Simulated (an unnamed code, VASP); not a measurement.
# MoS2: VASP beside the unnamed code, part 2 of 2

Wanted: the spread between two codes on one cell, functional and k mesh. The cell is taken from a series of runs on this material, whose earlier steps may have relaxed, scaled, displaced or heated it; both programs get it as it stands.

VASP 6.6.1 and the unnamed code.

So far: The starting structure; VASP: zone-centre phonons, PBEsol, pair 1.

## Step 3: unnamed code: zone-centre phonons, PBEsol, pair 1

Level of this step: the unnamed code beside VASP: Kohn-Sham DFT, plane waves, PBEsol (unnamed code).

The unnamed code runs on its PAW soft_1 files.

The same cell, functional, mesh and smearing now go to the unnamed code, which takes its cutoff from its data sets.

Contents of input.yaml:

```yaml
crystal:
  lattice:
    - [3.0186784053, 0.0, 0.0]
    - [-1.5093392026, 2.6142521848, 0.0]
    - [0.0, 0.0, 29.504]
  atoms:
    - { symbol: Mo, position: [0.0, 0.0, 0.3389370933] }
    - { symbol: S, position: [0.3333333333, 0.6666666667, 0.3948655173] }
    - { symbol: S, position: [0.6666666667, 0.3333333333, 0.2830086693] }
  periodic: [true, true, false]
kpoints:
  mp_grid: { grid: [15, 15, 1] }
hamiltonian:
  xc: pbesol
  pseudopotentials: { kind: paw, paw: { folder: soft_1 }, xc_functional: pbe }
scf:
  occupations: { method: methfessel_paxton, width: 0.2 }
output:
  eigenvalues: true
phonons:
  method: dfpt
```

The run is started by

```bash
dft run input.yaml --threads 4 --pin off --max-ram 16384MiB --backend cpu --events-out ev --progress --plain --runs-dir out
```

Numbers of over 12 decimals in the logs are rounded to 6 here.

What it wrote:

```text
Warning: crystal.symmetry: narrowed to the stabiliser of the run's FFT grids — unitary ops 12 → 6. A phonons.method: dfpt run fills in the rows of the dynamical matrix that it does not solve by its symmetry operations, which is exact only for operations that map its FFT grids onto themselves: filled in by any other, the frequencies could depend on the order in which like atoms are typed, or, by more than the grids' own error, on where the crystal sits among the grids' points. Excluded: 6 operations. The run can therefore solve more perturbations, solve them on more k-points, or both, and cost more. [rest of the remark cut]
Engine: dft, aarch64-unknown-linux-gnu
Pseudopotentials: kind: paw
Pseudopotential: Mo, paw, valence charge 14, recommended cutoff 420 eV (normal), soft_1/Mo.paw
Pseudopotential: S, paw, valence charge 6, recommended cutoff 420 eV (normal), soft_1/S.paw
Functional definition: PBEsol
  exchange = pbesol_x
  correlation = pbesol_c
Crystal: 3 atoms, lattice volume = 232.833 Å³
Basis set: ecut = 420 eV, 4455 PW (Γ), exchange–correlation on 48×48×400 points (8 copies of the dense FFT grid, shifted against one another)
Bands: 17, of which v1, the nominal top of the filled ones, is band 13 counted from 1 (12 counted from 0)
Symmetry: 12 space group operations
k-points: 64 of 225 (irreducible under 2 space group operations, time reversal used)
Non-local potential: Mo, projectors of the file, l = 0: 3, l = 1: 2, l = 2: 2, l = 3: 1
Non-local potential: S, projectors of the file, l = 0: 2, l = 1: 2, l = 2: 1
PAW form: soft (Blöchl's): semilocal exchange-correlation on the pseudo side does not see the compensation charge
PAW frozen core: Mo, regenerated for the run's functional, and the local potential with it (the file was generated under x = pbe(κ = 0.804, μ = 0.219515), c = pbe(β = 0.066725))
PAW frozen core: S, regenerated for the run's functional, and the local potential with it (the file was generated under x = pbe(κ = 0.804, μ = 0.219515), c = pbe(β = 0.066725))
PAW one-centre angular grid: Mo, 590 points (default); XC on 64 Gauss nodes
PAW one-centre angular grid: S, 110 points (default); XC on 64 Gauss nodes
Initial density: superposition of atomic densities (neutral atoms: chi_scale 0, normalization atom)
Initial wavefunctions: pseudopotential atomic-orbital guess
Functional: x = pbesol(κ = 0.804, μ = 0.123457), c = pbesol(β = 0.046)
SCF iter   1: F=—  HF=-6670.578797 eV  |F-HF|=—  |Δ(HF+E_count)|=         —  Δρ=4.00e-2  dr2=5.63e0  ethr=3.10e-3  ⟨swp⟩=16.5  Hψ=12266  notcnv=0
preconditioner: auto → LDOS  [metal: Δε(μ)=0.014 eV  Ē_g=8.945 eV  σ=0.200 eV  W_gap=0.06  n_scr=16 (ndim 8)  ℏωp=10.3 eV  f_vac=0.750  D(μ)=1.13/eV (n_scr^D=8)  β→1.0]
SCF iter   2: F=—  HF=-6670.186927 eV  |F-HF|=—  |Δ(HF+E_count)|=   3.92e-1  S|Δr|=    0.00e0  Δρ=3.67e-2  dr2=4.26e0  ethr=3.10e-3  ⟨swp⟩=5.1  Hψ=4220  notcnv=0
SCF iter   3: F=—  HF=-6669.272745 eV  |F-HF|=—  |Δ(HF+E_count)|=   9.14e-1  S|Δr|=    0.00e0  Δρ=4.49e-3  dr2=7.65e-2  ethr=3.10e-3  ⟨swp⟩=4.0  Hψ=3341  notcnv=0
SCF iter   4: F=—  HF=-6669.263331 eV  |F-HF|=—  |Δ(HF+E_count)|=   9.41e-3  S|Δr|=    0.00e0  Δρ=1.05e-3  dr2=9.80e-3  ethr=2.94e-4  ⟨swp⟩=3.6  Hψ=2632  notcnv=0
SCF iter   5: F=—  HF=-6669.261939 eV  |F-HF|=—  |Δ(HF+E_count)|=   1.39e-3  S|Δr|=    0.00e0  Δρ=4.01e-4  dr2=7.61e-4  ethr=3.77e-5  ⟨swp⟩=3.3  Hψ=2149  notcnv=0
SCF iter   6: F=—  HF=-6669.261933 eV  |F-HF|=—  |Δ(HF+E_count)|=   6.81e-6  S|Δr|=    0.00e0  Δρ=5.42e-5  dr2=6.10e-6  ethr=2.93e-6  ⟨swp⟩=3.5  Hψ=2212  notcnv=0
SCF iter   7: F=—  HF=-6669.261948 eV  |F-HF|=—  |Δ(HF+E_count)|=   1.55e-5  S|Δr|=    0.00e0  Δρ=2.17e-5  dr2=8.36e-7  ethr=2.35e-8  ⟨swp⟩=4.3  Hψ=2974  notcnv=0
SCF iter   8: F=—  HF=-6669.261908 eV  |F-HF|=—  |Δ(HF+E_count)|=   3.99e-5  S|Δr|=    0.00e0  Δρ=7.51e-6  dr2=6.36e-8  ethr=3.22e-9  ⟨swp⟩=3.1  Hψ=2332  notcnv=0
SCF iter   9: F=—  HF=-6669.261908 eV  |F-HF|=—  |Δ(HF+E_count)|=   5.53e-9  S|Δr|=    0.00e0  Δρ=4.24e-6  dr2=2.27e-8  ethr=2.45e-10  ⟨swp⟩=3.3  Hψ=2243  notcnv=0
SCF iter  10: F=—  HF=-6669.261908 eV  |F-HF|=—  |Δ(HF+E_count)|=   3.43e-9  S|Δr|=    0.00e0  Δρ=2.59e-7  dr2=2.34e-10  ethr=8.74e-11  ⟨swp⟩=2.7  Hψ=2162  notcnv=0
SCF iter  11: F=-6669.261908 eV  HF=-6669.261908 eV  |F-HF|=3.18e-11  |Δ(HF+E_count)|=  6.38e-10  S|Δr|=    0.00e0  Δρ=6.70e-8  dr2=9.71e-12  ethr=1.00e-12  ⟨swp⟩=13.3  Hψ=11911  notcnv=0
SCF 1 converged in 11 iterations: F = -6669.261908 eV  dr2 = 9.71e-12
  greatest PAW one-centre occupation: 0.999 electrons in one spin orbital (limit 2), on the Mo atom at site 0 (counted from 0), in its partial waves of l = 0
DFPT response loops at Γ: preconditioner auto → none (partly filled bands, converged f_vac=0.756); β = 0.50; Broyden in place of MSR1
SCF converged after 11 iterations
Stability not checked: this state was not tested for a lower state beside it, because cold or Methfessel-Paxton smearing, or corrected tetrahedra, fill the levels in a way that the test cannot read (fill_not_monotonic; see scf.lower_state_search)
Free energy (F): -6669.261908 eV
Harris-Foulkes:  -6669.261908 eV  (|F-HF|=3.18e-11)
Internal energy: -6669.263403 eV  (E = F + TS)
E sigma→0 (E₀):  -6669.262282 eV
Entropy (-TS):   0.001495 eV (0.498 meV/atom)
Fermi energy:    -5.129960 eV
Step filling:    the computed levels leave a gap of 0.0000 eV = 0.0 smearing widths at the electron count; against every level under it full and every level over it empty, smearing changes F+E_penalty+E_count by -0.921 meV and its σ→0 estimate by -1.295 meV
--- Per-component energies (eV) ---
  E_band       = -576.550845
  E_kinetic    = 637.021911
  E_local      = -47414.521484  (includes V_loc(G=0)·N_el)
  E_nonlocal   = 219.624159
  E_hartree    = 23273.768753
  E_xc         = -352.482115
  E_vxc        = -386.030058  (∫ρ·V_xc dr)
  E_paw        = -4338.873346  (= ΣΔE_a)
  E_vpaw       = -180.182541  (= ΣTr[D̂ρ^β])
  E_aug_tail   = 0.000042  (compensation charges beyond the density's cutoff)
  E_ewald      = 21305.865479
  E_core_change = 0.333199  (= ΣΔE_core)
  E_smearing   = 0.001495  (= −TS)
  E_closure    = -0.000000  (closes the sum)
  Σ components = -6669.261908   (vs F -6669.261908, Δ=0.00e0)
--- Band table (eV; the first three rows and the last of 64) ---
  k-point 0: bands = [... 9 lower, -8.4968, -6.7316, -5.7520, -5.7520, -4.6060, -4.6060, -1.5772, -1.5772]
  k-point 1: bands = [... 9 lower, -8.0229, -6.7442, -6.0739, -5.9905, -4.6293, -4.4069, -1.8628, -1.6218]
  k-point 2: bands = [... 9 lower, -7.8400, -7.1097, -6.4834, -6.3879, -4.6816, -4.1153, -2.3757, -1.6913]
  k-point 63: bands = [... 9 lower, -9.2685, -9.0461, -8.0746, -5.4818, -4.9022, -3.0581, -2.5816, -0.8647]
--- Phonons (Γ-DFPT): 6 representative perturbations + reference, on 64 of 225 k-points (Σ response iterations 32) ---
  ASR residual: 9.862e-5 → 0.000e0 eV/Å²; symmetrization residual: 1.391e-5 eV/Å²
  The last average, over the group as it would stand without the narrowing to the FFT grids, took up to 1.655e-6 eV/Å² of the zone centre's force constants
  ASR residual per site (eV/Å²): 9.86e-5 6.55e-5 6.41e-5
  Γ frequencies (cm⁻¹): 0.00 0.00 0.00 268.77 268.77 269.21 269.21 388.29 403.12
  non-analytic LO–TO correction: not included (Born effective charges unavailable; polar crystals: no LO–TO splitting at Γ)
```

The job ended after 53 s (4 threads of Arm Neoverse V2, shared host; peak memory 1.2 GiB).

## Step 4: Differences

Known differences besides the potentials themselves: the unnamed code cuts the interaction across the vacuum, VASP repeats the sheet without a dipole correction; the cutoff is 420 eV in the unnamed code and 500 eV in VASP; the unnamed code makes its cores anew for this functional, VASP keeps those of its PBE data sets. Total energies have different zeros and are not compared.

Compared:

```csv
quantity,unnamed code,VASP,difference
optical mode 1 to 2 (cm⁻¹),268.8,268.4,+0.14 %
optical mode 3 to 4 (cm⁻¹),269.2,269.2,-0.01 %
optical mode 5 (cm⁻¹),388.3,388.2,+0.03 %
optical mode 6 (cm⁻¹),403.1,403.1,+0.01 %
```

Modes are paired by rising frequency, not by their patterns, so a pair may set unlike modes beside each other; they are those without the splitting of longitudinal modes. Where the cell holds vacuum, a pressure given here is an average over it and none of the material.

## Step 5: VASP: zone-centre phonons, PBEsol, pair 2

Second derivatives magnify differences that forces hide, and they need a tight electronic threshold.

Contents of INCAR:

```
SYSTEM = MoS2
PREC = Accurate
ENCUT = 500
EDIFF = 1E-08
NELM = 120
ISMEAR = 1
SIGMA = 0.2
LREAL = .FALSE.
ALGO = Normal
GGA = PS
NBANDS = 19
LASPH = .TRUE.
LORBIT = 11
LWAVE = .FALSE.
LCHARG = .FALSE.
ISIF = 2
IBRION = 8
GGA_COMPAT = .FALSE.
NELMDL = -8
KPAR = 2
```

Contents of POSCAR:

```
MoS2
1.0
    3.0497988012      0.0000000000      0.0000000000
   -1.5248994006      2.6412032383      0.0000000000
    0.0000000000      0.0000000000     29.5040000000
Mo S
1 2
Direct
    0.0000000000      0.0000000000      0.3389370933
    0.3333333333      0.6666666667      0.3944079745
    0.6666666667      0.3333333333      0.2834662121
```

Contents of KPOINTS:

```
Automatic mesh
0
Gamma
15 15 1
0 0 0
```

The projector-augmented-wave data sets are Mo_sv and S (PBE family, release 64).

The run is started by

```bash
mpirun -np 2 vasp_std
```

What it wrote:

```text
[banner, memory and clock lines left out]
running    2 mpi-ranks, on    1 nodes
[...]
[... a notice as in an earlier step ...]

 LDA part: xc-table for (Slater+PW92), standard interpolation
 POSCAR, INCAR and KPOINTS ok, starting setup
[...]
entering main loop
       N       E                     dE             d eps       ncg     rms          rms(c)
DAV:   1     0.149711504666E+03    0.14971E+03   -0.13046E+04  1458   0.102E+03
DAV:   2    -0.115694388307E+02   -0.16128E+03   -0.15792E+03  1438   0.219E+02
DAV:   3    -0.237832266524E+02   -0.12214E+02   -0.12120E+02  1370   0.560E+01
DAV:   4    -0.239514865323E+02   -0.16826E+00   -0.16702E+00  1432   0.726E+00
[...]
DAV:  29    -0.225442989207E+02   -0.17581E-07    0.48656E-10   812   0.587E-05    0.241E-05
DAV:  30    -0.225442989368E+02   -0.16112E-07    0.46109E-10   752   0.458E-05    0.188E-05
DAV:  31    -0.225442989371E+02   -0.23738E-09    0.58813E-10   693   0.149E-05
   1 F= -.22544299E+02 E0= -.22544851E+02  d E =0.165548E-02
[...]
RMM:  14    -0.889583643612E-01    0.58759E-08   -0.15077E-07  6560   0.114E-05    0.461E-07
RMM:  15    -0.889583638958E-01    0.46540E-09   -0.16866E-07  5281   0.110E-05    0.192E-07
RMM:  16    -0.889583642392E-01   -0.34346E-09   -0.15476E-07  4688   0.109E-05    0.895E-08
 first order change of Fermi-energy   0.19662E-03
 force on displaced ion       2 direction 1 :  -6.629   0.001   0.001
 Linear response progress:
  Degree of freedom:   4/  4
       N       E                     dE             d eps       ncg     rms          rms(c)
RMM:   1    -0.181211967607E+00   -0.18121E+00   -0.12966E-01  2574   0.190E+00
RMM:   2    -0.162711154013E+00    0.18501E-01   -0.14775E-02  1708   0.624E-01    0.385E-01
RMM:   3    -0.162872002654E+00   -0.16085E-03   -0.10189E-03  1644   0.186E-01    0.279E-01
RMM:   4    -0.163205959026E+00   -0.33396E-03   -0.75047E-04  1604   0.156E-01    0.866E-02
[...]
RMM:  17    -0.163024672530E+00    0.11328E-07   -0.47048E-08  1905   0.355E-05    0.383E-06
RMM:  18    -0.163024662179E+00    0.10351E-07   -0.57508E-08  1942   0.342E-05    0.360E-06
RMM:  19    -0.163024666393E+00   -0.42139E-08   -0.12461E-08  1771   0.250E-05    0.150E-06
 first order change of Fermi-energy  -0.81866E+00
 force on displaced ion       2 direction 3 :  -0.000   0.000 -14.444
 Linear response finished
```

Parts of OUTCAR (step 5):

```text
  Total        1.2962874      1.2962874     -0.0154749      0.0000000      0.0000000     -0.0000000
  in kB        8.7389243      8.7389243     -0.1043241      0.0000000      0.0000000     -0.0000000
  external PRESSURE =       5.7911748 kB  Pullay stress =       0.0000000 kB

 POSITION                                       TOTAL-FORCE (eV/Angst)
 -----------------------------------------------------------------------------------
      0.00000      0.00000     10.00000        -0.000000     -0.000000      0.000000
     -0.00000      1.76080     11.63661         0.000000     -0.000000      0.002421
      1.52490      0.88040      8.36339        -0.000000      0.000000     -0.002421
 -----------------------------------------------------------------------------------
    total drift:                               -0.000000     -0.000000      0.000009

[... 1 part as in an earlier step ...]

[... 1 further part left out ...]
```

## Step 6: unnamed code: zone-centre phonons, PBEsol, pair 2

The same cell, functional, mesh and smearing now go to the unnamed code, which takes its cutoff from its data sets.

The cell is taken from a series of runs on this material, whose earlier steps may have relaxed, scaled, displaced or heated it; both programs get it as it stands.

input.yaml, the sections that differ from step 3:

```yaml
crystal:
  lattice:
    - [3.0497988012, 0.0, 0.0]
    - [-1.5248994006, 2.6412032383, 0.0]
    - [0.0, 0.0, 29.504]
  atoms:
    - { symbol: Mo, position: [0.0, 0.0, 0.3389370933] }
    - { symbol: S, position: [0.3333333333, 0.6666666667, 0.3944079745] }
    - { symbol: S, position: [0.6666666667, 0.3333333333, 0.2834662121] }
  periodic: [true, true, false]
# kpoints, hamiltonian, scf, output, phonons: as in step 3
```

The run is started by

```bash
dft run input.yaml --threads 4 --pin off --max-ram 16384MiB --backend cpu --events-out ev --progress --plain --runs-dir out
```

What it wrote:

```text
[...]
Crystal: 3 atoms, lattice volume = 237.659 Å³
Basis set: ecut = 420 eV, 4611 PW (Γ), exchange–correlation on 48×48×400 points (8 copies of the dense FFT grid, shifted against one another)
Bands: 17, of which v1, the nominal top of the filled ones, is band 13 counted from 1 (12 counted from 0)
Symmetry: 12 space group operations
[...]
k-point 2: bands = [... 9 lower, -7.8249, -7.1460, -6.4782, -6.4330, -4.7578, -4.2477, -2.4387, -1.7740]
  k-point 63: bands = [... 9 lower, -9.2849, -9.0511, -8.0713, -5.4748, -4.9162, -3.0749, -2.7383, -0.9087]
[...]
ASR residual: 4.882e-5 → 0.000e0 eV/Å²; symmetrization residual: 1.447e-5 eV/Å²
[...]
ASR residual per site (eV/Å²): 4.88e-5 4.46e-5 3.99e-5
  Γ frequencies (cm⁻¹): 0.00 0.00 0.00 261.73 261.73 267.45 267.45 384.92 402.26
[...]
[key lines of the parts left out:]
SCF converged after 11 iterations
Free energy (F): -6669.296692 eV
Fermi energy:    -5.104846 eV
```

Run time: 54 s. Hardware: 4 threads of Arm Neoverse V2, shared host; peak memory 1.2 GiB.

## Step 7: Comparison

Compared:

```csv
quantity,unnamed code,VASP,difference
optical mode 1 to 2 (cm⁻¹),261.7,261.3,+0.16 %
optical mode 3 to 4 (cm⁻¹),267.4,267.3,+0.05 %
optical mode 5 (cm⁻¹),384.9,384.8,+0.03 %
optical mode 6 (cm⁻¹),402.3,402.2,+0.01 %
```

Modes are paired by rising frequency, not by their patterns, so a pair may set unlike modes beside each other; they are those without the splitting of longitudinal modes. Where the cell holds vacuum, a pressure given here is an average over it and none of the material.

## Step 8: Summary of results

* r.m.s. difference of the optical zone-centre modes, each program's sorted by frequency (zone-centre phonons, PBEsol, pair 1): 0.22 cm⁻¹
* r.m.s. difference of the optical zone-centre modes, each program's sorted by frequency (zone-centre phonons, PBEsol, pair 2): 0.27 cm⁻¹

The r.m.s. difference of the optical zone-centre modes, each program's sorted by frequency is 0.22 cm⁻¹ (zone-centre phonons, PBEsol, pair 1). How closely two codes agree says nothing of how well the functional describes the real material.

[Lines on the potential files, build, host, timing and source positions are cut from VASP's logs without a mark.]

[Logs are printed without paths, hosts, clocks, repeated set-up lines and the standing remarks that a program may print on its own settings, such as how far it seeks lower states.]

[Hosts, paths, dates, database ids (printed as entryN), source tags and the programs' standing remarks are cut or masked in the printed files.]

[VASP runs that did not converge can be left out without a line of their own.]
